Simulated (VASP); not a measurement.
## ZnO (strained zincblende): one r²SCAN single-point calculation in two programs

```cif
data_structure
_symmetry_space_group_name_H-M 'P 1'
_symmetry_Int_Tables_number 1
_cell_length_a 3.2943
_cell_length_b 3.2943
_cell_length_c 3.3677
_cell_angle_alpha 59.260
_cell_angle_beta 59.260
_cell_angle_gamma 61.479
_cell_volume 25.82
loop_
_atom_site_label
_atom_site_type_symbol
_atom_site_fract_x
_atom_site_fract_y
_atom_site_fract_z
_atom_site_occupancy
Zn1 Zn 0.00000 0.00000 0.00000 1
O1 O 0.25000 0.25000 0.25000 1
```

Datasets and cutoffs are each program's own. VASP's cell holds 18 valence electrons and the unnamed code's 18. The unnamed code's stress includes a Pulay correction; VASP's doesn't.

Cutoffs: 520 eV in VASP, 500 eV in the unnamed code. k meshes: 10×10×10 and 10×10×10.

```tsv
	VASP	unnamed code
gap between bands v and c	0.92 eV	0.93 eV
least direct gap	0.92 eV	0.93 eV
pressure	-10.6 GPa	-11.2 GPa
```

Band v is the last that the valence electrons fill when counted band by band, and c is the next. Levels in eV from the top of v, the unnamed code:

```
point    v−1      v     c    c+1
    Γ  -0.11   0.00  0.93  13.71
    X  -2.17  -2.17  5.62   8.85
    K  -2.59  -1.56  7.08   8.64
    L  -0.85  -0.72  5.68   8.18
    W  -2.63  -2.08  7.51   8.97
```

VASP:

```
point    v−1      v     c    c+1
    Γ  -0.11   0.00  0.92  13.68
    X  -2.18  -2.18  5.60   8.83
    K  -2.59  -1.56  7.06   8.63
    L  -0.85  -0.72  5.66   8.17
    W  -2.64  -2.08  7.49   8.96
```

The r2SCAN single point behind this (2 atoms in its input) took 1.8 min of wall time on one MPI rank of Intel Xeon 6975P-C. Command: `mpirun -np 1 vasp_std`. The host was shared with other jobs, which can slow a run.
